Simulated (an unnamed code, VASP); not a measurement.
# Be (Be strained to the junction's net) in two plane-wave programs

Wanted: the spread between two codes on one cell, functional and k mesh. The structure shown is the end of the unnamed-code relaxation below.

Program: the unnamed code. Level of theory: plane waves, with VASP 6.6.1 beside it; PBE with D3(BJ). Results are calculated unless marked as measured.

### 1. Starting point

Symmetry: P6_3/mmc, No. 194, hexagonal system. The conventional cell has a = 2.229 Å, b = 2.229 Å, c = 3.497 Å, α = 90.00°, β = 90.00°, γ = 120.00°. Nearest to Be lie 12 Be at 2.17 to 2.23 Å.

### 2. The unnamed code: relaxation, PBE with D3(BJ)

The unnamed code runs on its default PAW (the set named soft_2) files.

This run makes the geometry at which the two programs are then compared.

input.yaml reads:

```yaml
crystal:
  lattice:
    - [3.86, 0.0, 0.0]
    - [-1.93, 3.3428580586, 0.0]
    - [0.0, 0.0, 3.6047515373]
  atoms:
    - { symbol: Be, position: [0.66666667, 0.33333333, 0.0] }
    - { symbol: Be, position: [0.0, 0.0, 0.0] }
    - { symbol: Be, position: [0.33333333, 0.66666667, 0.0] }
    - { symbol: Be, position: [0.0, 0.66666667, 0.5] }
    - { symbol: Be, position: [0.33333333, 0.33333333, 0.5] }
    - { symbol: Be, position: [0.66666667, 0.0, 0.5] }
kpoints:
  mp_grid: { grid: [12, 12, 9] }
scf:
  occupations: { method: fermi_dirac, width: 0.1 }
  max_iter: 150
hamiltonian:
  xc: pbe
  dispersion: d3bj
relax:
  f_tol: 0.01
  max_steps: 40
  cell: { fix: [a, b, angles] }
```

The run is started by

```console
$ dft run input.yaml --threads 4 --pin off --max-ram 16384MiB --backend cpu --events-out ev --progress --plain --runs-dir out
```

Numbers of over 12 decimals in the logs are rounded to 6 here.

The program printed:

```text
Engine: dft, aarch64-unknown-linux-gnu
Pseudopotentials: kind: paw
Pseudopotential: Be, paw, valence charge 2, recommended cutoff 420 eV (normal), Be.paw
Functional definition: PBE
  parameter kappa = 0.804
  parameter beta = 0.066725
  exchange = pbe_x(kappa = kappa, mu = beta*pi^2/3)
  correlation = pbe_c(beta = beta)
Crystal: 6 atoms, lattice volume = 46.514 Å³
Basis set: ecut = 420 eV, 901 PW (Γ), exchange–correlation on 54×54×50 points (8 copies of the dense FFT grid, shifted against one another)
Bands: 12, of which v1, the nominal top of the filled ones, is band 6 counted from 1 (5 counted from 0)
Symmetry: 72 space group operations
Space group: P63/mmc (ITA 194), of the structure as read, at distance tolerance 3.6e-5 Å
k-points: 95 of 1296
Non-local potential: Be, projectors of the file, l = 0: 2, l = 1: 2, l = 2: 1
PAW form: soft (Blöchl's): semilocal exchange-correlation on the pseudo side does not see the compensation charge
PAW one-centre angular grid: Be, 110 points (default); XC on 64 Gauss nodes
Initial density: superposition of atomic densities (neutral atoms: chi_scale 0, normalization atom), corrected by the library's trained network
Initial wavefunctions: pseudopotential atomic-orbital guess
Functional: x = pbe(κ = 0.804, μ = 0.219515), c = pbe(β = 0.066725)
SCF iter   1: F=—  HF=-558.733185 eV  |F-HF|=—  |Δ(HF+E_count)|=         —  Δρ=1.51e-3  dr2=7.38e-4  ethr=1.77e-3  ⟨swp⟩=5.4  Hψ=6715  notcnv=0
preconditioner: auto → none  [metal: Δε(μ)=0.179 eV  Ē_g=9.607 eV  σ=0.100 eV  W_gap=0.36  n_scr=8 (ndim 8)  ℏωp=18.9 eV  f_vac=0.000  D(μ)=0.32/eV (n_scr^D=0)  sad-step TF]
SCF iter   2: F=—  HF=-558.733139 eV  |F-HF|=—  |Δ(HF+E_count)|=   4.61e-5  Δρ=9.33e-4  dr2=2.89e-4  ethr=6.15e-6  ⟨swp⟩=1.4  Hψ=1976  notcnv=0
SCF iter   3: F=—  HF=-558.733044 eV  |F-HF|=—  |Δ(HF+E_count)|=   9.46e-5  Δρ=3.17e-5  dr2=2.72e-7  ethr=2.41e-6  ⟨swp⟩=1.0  Hψ=1114  notcnv=0
SCF iter   4: F=—  HF=-558.733097 eV  |F-HF|=—  |Δ(HF+E_count)|=   5.26e-5  Δρ=3.19e-6  dr2=3.23e-9  ethr=2.26e-9  ⟨swp⟩=2.4  Hψ=1674  notcnv=0
iter 5 did not close the SCF: its close was put off for the readings that it lacked (scf_convergence_deferred on its scf_iter line)
SCF iter   5: F=-558.733097 eV  HF=-558.733097 eV  |F-HF|=1.56e-11  |Δ(HF+E_count)|=  8.56e-10  Δρ=4.26e-7  dr2=3.77e-11  ethr=2.69e-11  ⟨swp⟩=1.1  Hψ=1143  notcnv=0
SCF iter   6: F=-558.733097 eV  HF=-558.733097 eV  |F-HF|=2.27e-13  |Δ(HF+E_count)|=  1.66e-11  Δρ=2.66e-8  dr2=2.43e-13  ethr=1.00e-12  ⟨swp⟩=1.0  Hψ=2634  notcnv=0
SCF 1 converged in 6 iterations: F = -558.733097 eV  dr2 = 2.43e-13
  greatest PAW one-centre occupation: 0.364 electrons in one spin orbital (limit 2), on the Be atom at site 5 (counted from 0), in its partial waves of l = 0
relax step   1: F+E_penalty+E_count = -558.73309678 eV  Δ(F+E_penalty+E_count) = +0.000e0 eV  max|allowed force component| = 2.138e-16 eV/Å  Δτ_max = 0.0000 Å  P = -5.455 GPa  Ω = 46.514 Å³  fix = [a, b, alpha, beta, gamma]  reactions: a -2.200, b -2.200 GPa  (6 SCF iters, dr2 threshold 1.00e-7 eV, accepted)
[...]
relax step   2: F+E_penalty+E_count = -558.78415023 eV  Δ(F+E_penalty+E_count) = -5.105e-2 eV  max|allowed force component| = 2.210e-16 eV/Å  Δτ_max = 0.0000 Å  P = -2.368 GPa  Ω = 45.409 Å³  energy of the carried Pulay correction = +3.084e-4 eV  fix = [a, b, alpha, beta, gamma]  reactions: a -2.259, b -2.259 GPa  (4 SCF iters, dr2 threshold 6.00e-7 eV, accepted)
[...]
relax step   3: F+E_penalty+E_count = -558.78653983 eV  Δ(F+E_penalty+E_count) = -2.390e-3 eV  max|allowed force component| = 1.768e-16 eV/Å  Δτ_max = 0.0000 Å  P = -1.426 GPa  Ω = 45.105 Å³  energy of the carried Pulay correction = +3.950e-4 eV  fix = [a, b, alpha, beta, gamma]  reactions: a -2.226, b -2.226 GPa  (3 SCF iters, dr2 threshold 6.00e-7 eV, accepted)
[...]
relax step   4: F+E_penalty+E_count = -558.78654469 eV  Δ(F+E_penalty+E_count) = -4.866e-6 eV  max|allowed force component| = 1.717e-16 eV/Å  Δτ_max = 0.0000 Å  P = -1.486 GPa  Ω = 45.124 Å³  energy of the carried Pulay correction = +3.895e-4 eV  fix = [a, b, alpha, beta, gamma]  reactions: a -2.228, b -2.228 GPa  (2 SCF iters, dr2 threshold 7.60e-8 eV, accepted)
[...]
relax step   5: F+E_penalty+E_count = -558.78626094 eV  Δ(F+E_penalty+E_count) = +2.838e-4 eV  max|allowed force component| = 1.604e-16 eV/Å  Δτ_max = 0.0000 Å  P = -1.499 GPa  Ω = 45.124 Å³  fix = [a, b, alpha, beta, gamma]  reactions: a -2.235, b -2.235 GPa  stress off target by 2.55e-2 GPa on what of the cell is left free  SCF on the basis re-selected at this cell (its energy is not comparable with the rows above)  (4 SCF iters)
basis re-selected at this cell: Δ(F+E_penalty+E_count) = +2.838e-4 eV, ΔP = -0.013 GPa vs the last step (what re-selecting the basis moved, of the pressure what is left beyond the Pulay correction that the steps carried, after the strain that the cell walked since its last selection, with what the two solves' SCF thresholds leave and, on support functions, any second-order correction that the steps lacked; it is no measure of the basis error at this ecutwfc). The dense FFT grid was sized anew with the basis: this SCF ran on 27×27×24 points, the steps before it on 27×27×25, so part of this shift can come from that change (see relax.cell in the input reference). [rest of the remark cut]
SCF converged after 4 iterations
Free energy (F): -558.786261 eV
Harris-Foulkes:  -558.786261 eV  (|F-HF|=7.05e-12)
Internal energy: -558.773724 eV  (E = F + TS)
E sigma→0 (E₀):  -558.779992 eV
Entropy (-TS):   -0.012537 eV (-2.090 meV/atom)
Fermi energy:    8.625473 eV
--- Per-component energies (eV) ---
  E_band       = 40.724235
  E_kinetic    = 130.318786
  E_local      = 18.221149  (includes V_loc(G=0)·N_el)
  E_nonlocal   = 27.355989
  E_hartree    = 0.262292
  E_xc         = -120.284275
  E_vxc        = -126.890011  (∫ρ·V_xc dr)
  E_paw        = -357.738290  (= ΣΔE_a)
  E_vpaw       = -8.806257  (= ΣTr[D̂ρ^β])
  E_aug_tail   = -0.000004  (compensation charges beyond the density's cutoff)
  E_ewald      = -254.665036
  E_disp       = -2.244336  (pairwise vdW)
  E_smearing   = -0.012537  (= −TS)
  E_closure    = 0.000000  (closes the sum)
  Σ components = -558.786261   (vs F -558.786261, Δ=0.00e0)
--- Forces (eV/Å), atoms counted from 1 ---
  atom   1  Be     0.00000000     0.00000000     0.00000000
  atom   2  Be     0.00000000    -0.00000000     0.00000000
  atom   3  Be     0.00000000     0.00000000     0.00000000
  atom   4  Be    -0.00000000    -0.00000000    -0.00000000
  atom   5  Be    -0.00000000     0.00000000    -0.00000000
  atom   6  Be    -0.00000000    -0.00000000    -0.00000000
  max |Σ_I F_I| component: 3.70e-17 eV/Å
--- Stress (GPa, compression-positive) ---
       -2.235470      -0.000000      -0.000000
       -0.000000      -2.235470       0.000000
       -0.000000       0.000000      -0.025509
  P = ⅓ Tr σ = -1.4988 GPa (-14.988 kbar)
--- Relaxed structure (4 steps of the walk, 4 accepted, 1 SCFs on fresh bases) ---
  F+E_penalty+E_count = -558.78626094 eV   max|allowed force component| = 1.604e-16 eV/Å   (the final SCF, on the basis selected at the relaxed cell)
  cell:  # Å, volume = 45.1242 Å³
    - [3.860000, 0, 0]
    - [-1.930000, 3.342858, 0]
    - [0, 0, 3.497068]
  atoms:
    - { symbol: Be, position: [0.666667, 0.333333, 0] }
    - { symbol: Be, position: [0, 0, 0] }
    - { symbol: Be, position: [0.333333, 0.666667, 0] }
    - { symbol: Be, position: [5.551115123125783e-17, 0.666667, 0.5] }
    - { symbol: Be, position: [0.333333, 0.333333, 0.5] }
    - { symbol: Be, position: [0.666667, 0, 0.5] }
```

Elapsed: 3.2 s, on 4 threads of Arm Neoverse V2, shared host; peak memory 0.34 GiB.

### 3. VASP: single point, PBE with D3(BJ)

The same cell, functional, mesh and smearing now go to VASP, with its own data sets.

Lines of VASP's logs that name or quote its potential files are left out.

INCAR reads:

```
SYSTEM = Be
ALGO = Normal ; EDIFF = 1E-7
ENCUT = 520 ; GGA = PE
ISIF = 2 ; ISMEAR = -1
IVDW = 12 ; LASPH = .TRUE.
LCHARG = .TRUE. ; LELF = .TRUE.
LREAL = .FALSE. ; LVHAR = .TRUE.
LWAVE = .FALSE. ; NBANDS = 15
NELM = 80 ; PREC = Accurate
SIGMA = 0.1
```

POSCAR reads:

```
Be
1.0
    3.8600000000      0.0000000000      0.0000000000
   -1.9300000000      3.3428580586      0.0000000000
    0.0000000000      0.0000000000      3.4970682071
Be
6
Direct
    0.6666666667      0.3333333333      0.0000000000
    0.0000000000      0.0000000000      0.0000000000
    0.3333333333      0.6666666667      0.0000000000
    0.0000000000      0.6666666667      0.5000000000
    0.3333333333      0.3333333333      0.5000000000
    0.6666666667      0.0000000000      0.5000000000
```

KPOINTS reads:

```
k-points
0
G
  12 12 9
  0 0 0
```

PAW data sets: Be (PBE family, release 64).

The run is started by

```console
$ mpirun -np 1 vasp_std > vasp.out
```

The program printed:

```text
[banner, memory and clock lines left out]
POSCAR found type information on POSCAR Be
 POSCAR found :  1 types and       6 ions
 LDA part: xc-table for (Slater+PW92), standard interpolation
 POSCAR, INCAR and KPOINTS ok, starting setup
 FFT: planning ... GRIDC
 FFT: planning ... GRID_SOFT
 FFT: planning ... GRID
 WAVECAR not read
 entering main loop
N       E                     dE             d eps       ncg     rms          rms(c)
DAV:   1     0.665790757603E+01    0.66579E+01   -0.50260E+03  2850   0.687E+02
DAV:   2    -0.219504879027E+02   -0.28608E+02   -0.26643E+02  3841   0.129E+02
DAV:   3    -0.227762303964E+02   -0.82574E+00   -0.81786E+00  3823   0.167E+01
DAV:   4    -0.227802430382E+02   -0.40126E-02   -0.40122E-02  3376   0.137E+00
DAV:   5    -0.227802626788E+02   -0.19641E-04   -0.19641E-04  3782   0.816E-02    0.221E+00
DAV:   6    -0.226195457643E+02    0.16072E+00   -0.22508E-02  3116   0.162E+00    0.136E+00
DAV:   7    -0.225581363909E+02    0.61409E-01   -0.23183E-02  3130   0.167E+00    0.559E-02
DAV:   8    -0.225580758565E+02    0.60534E-04   -0.75909E-05  3732   0.586E-02    0.189E-02
DAV:   9    -0.225580704865E+02    0.53699E-05   -0.91386E-06  3487   0.273E-02    0.282E-03
DAV:  10    -0.225580704248E+02    0.61710E-07   -0.27036E-08  3087   0.127E-03
   1 F= -.24801993E+02 E0= -.24795724E+02  d E =-.125371E-01
```

Parts of OUTCAR (step 3):

```text
 ion  position               nearest neighbor table
   1  0.667  0.333  0.000-   6 2.17   6 2.17   4 2.17   4 2.17   5 2.17   5 2.17   3 2.23   2 2.23
                             3 2.23   2 2.23   2 2.23   3 2.23
   2  0.000  0.000  0.000-   4 2.17   5 2.17   4 2.17   5 2.17   6 2.17   6 2.17   1 2.23   3 2.23
                             3 2.23   1 2.23   1 2.23   3 2.23
   3  0.333  0.667  0.000-   4 2.17   4 2.17   6 2.17   6 2.17   5 2.17   5 2.17   1 2.23   2 2.23
                             1 2.23   2 2.23   2 2.23   1 2.23
   4  0.000  0.667  0.500-   2 2.17   2 2.17   3 2.17   3 2.17   1 2.17   1 2.17   5 2.23   6 2.23
                             6 2.23   5 2.23   6 2.23   5 2.23
   5  0.333  0.333  0.500-   2 2.17   2 2.17   3 2.17   3 2.17   1 2.17   1 2.17   4 2.23   6 2.23
                             6 2.23   6 2.23   4 2.23   4 2.23
   6  0.667  0.000  0.500-   1 2.17   1 2.17   2 2.17   2 2.17   3 2.17   3 2.17   4 2.23   5 2.23
                             4 2.23   5 2.23   5 2.23   4 2.23

   3 primitive cells build up your supercell.

   3 primitive cells build up your supercell.

----------------------------------------------------------------------------------------

  volume of cell :      15.0414

  direct lattice vectors                    reciprocal lattice vectors
    -1.930000000 -1.114286020  0.000000000    -0.259067358 -0.448717826  0.000000000
     1.930000000 -1.114286019  0.000000000     0.259067358 -0.448717826  0.000000000
     0.000000000  0.000000000  3.497068207     0.000000000  0.000000000  0.285953816

[...]
5       5.6274      2.00000
      6       6.6886      1.99918
      7       8.8569      0.00000
      8       8.9915      0.00000
      9      10.5864      0.00000
     10      13.6663      0.00000
     11      14.4118      0.00000
     12      14.9108      0.00000
     13      15.3667      0.00000
     14      16.6957      0.00000
     15      16.7127      0.00000

 k-point    13 :       0.1667    0.1667    0.0000
  band No.  band energies     occupation
      1      -3.3736      2.00000
      2       1.4845      2.00000
      3       1.4845      2.00000
      4       3.9313      2.00000
      5       6.5859      1.99971
      6       6.5859      1.99971
      7       8.9413      0.00000
      8      10.1834      0.00000
      9      10.1834      0.00000
     10      11.4519      0.00000
     11      11.4519      0.00000
     12      14.9079      0.00000
     13      14.9079      0.00000
     14      16.9179      0.00000
     15      16.9179      0.00000

 k-point    14 :       0.2500    0.1667    0.0000
  band No.  band energies     occupation
      1      -2.8992      2.00000
      2       0.3518      2.00000
      3       1.1143      2.00000
      4       4.5580      2.00000
      5       6.1967      1.99999
      6       7.4845      0.91975
      7       8.7676      0.00000
      8       8.9655      0.00000
      9       9.7518      0.00000
     10      12.3602      0.00000
     11      13.0929      0.00000
     12      15.2997      0.00000
     13      15.5248      0.00000
     14      16.6613      0.00000
     15      17.3972      0.00000

 k-point    15 :       0.3333    0.1667    0.0000
  band No.  band energies     occupation
      1      -2.2888      2.00000
      2      -0.6611      2.00000
      3       0.8895      2.00000
      4       5.3604      2.00000
      5       5.9612      2.00000
      6       7.4749      0.96797
      7       8.2185      0.00111
      8       8.9089      0.00000
      9       9.4907      0.00000
     10      13.2964      0.00000
     11      13.9641      0.00000
     12      15.8053      0.00000
     13      16.3778      0.00000
     14      16.4753      0.00000
     15      16.4755      0.00000

 [... further k-points ...]

------------------------ aborting loop because EDIFF is reached ----------------------------------------

 Edisp (eV)   -2.24392

 E8    (eV) :    -0.7779

  FORCE on cell =-STRESS in cart. coord.  units (eV):
  Direction    XX          YY          ZZ          XY          YZ          ZX
  --------------------------------------------------------------------------------------
  augment    -1.11962    -1.11962    -1.09855     0.00000     0.00000     0.00000
  -------------------------------------------------------------------------------------
  Total      -0.58091    -0.58091     0.05589     0.00000     0.00000     0.00000
  in kB     -20.62590   -20.62590     1.98456     0.00000     0.00000     0.00000
  external pressure =      -13.09 kB  Pullay stress =        0.00 kB

 VOLUME and BASIS-vectors are now :
 -----------------------------------------------------------------------------
  energy-cutoff  :      520.00
  volume of cell :       45.12
      direct lattice vectors                 reciprocal lattice vectors
     3.860000000  0.000000000  0.000000000     0.259067358  0.149572609  0.000000000
    -1.930000000  3.342858059  0.000000000     0.000000000  0.299145217  0.000000000
     0.000000000  0.000000000  3.497068207     0.000000000  0.000000000  0.285953816

 POSITION                                       TOTAL-FORCE (eV/Angst)
 -----------------------------------------------------------------------------------
      1.93000      1.11429      0.00000         0.000000     -0.000000     -0.000000
      0.00000      0.00000      0.00000         0.000000     -0.000000      0.000000
     -0.00000      2.22857      0.00000        -0.000000      0.000000     -0.000000
     -1.28667      2.22857      1.74853         0.000000      0.000000     -0.000000
      0.64333      1.11429      1.74853        -0.000000     -0.000000      0.000000
      2.57333      0.00000      1.74853        -0.000000     -0.000000      0.000000
 -----------------------------------------------------------------------------------
    total drift:                                0.000000     -0.000000      0.000000

  FREE ENERGIE OF THE ION-ELECTRON SYSTEM (eV)
  ---------------------------------------------------
  free  energy   TOTEN  =       -24.8019927796 eV

  energy  without entropy=      -24.7894556337  energy(sigma->0) =      -24.79572421

[... 9 further parts left out ...]
```

Dispersion corrections of this kind ignore metallic screening and tend to overbind metals.

### 4. Differences

Known differences besides the potentials themselves: the cutoff is 420 eV in the unnamed code and 520 eV in VASP; the unnamed code's pressure holds a Pulay correction, VASP's none. Total energies have different zeros and are not compared.

Both answers:

```
      quantity  unnamed  VASP  difference
pressure (GPa)   -1.50  -1.31       -0.19
```

### 5. What came out

- difference in pressure (single point, PBE with D3(BJ)): -0.19 GPa

**Reading.** The difference in pressure is -0.19 GPa (single point, PBE with D3(BJ)), within the 1 GPa picked in this series as the mark of a large difference. 1 further pair of this series is not shown here. How closely two codes agree says nothing of how well the functional describes the real material.

[Lines on the potential files, build, host, timing and source positions are cut from VASP's logs without a mark.]

[Logs are printed without paths, hosts, clocks, repeated set-up lines and the standing remarks that a program may print on its own settings, such as how far it seeks lower states.]

[Hosts, paths, dates, database ids (printed as entryN), source tags and the programs' standing remarks are cut or masked in the printed files.]

[VASP runs that did not converge can be left out without a line of their own.]
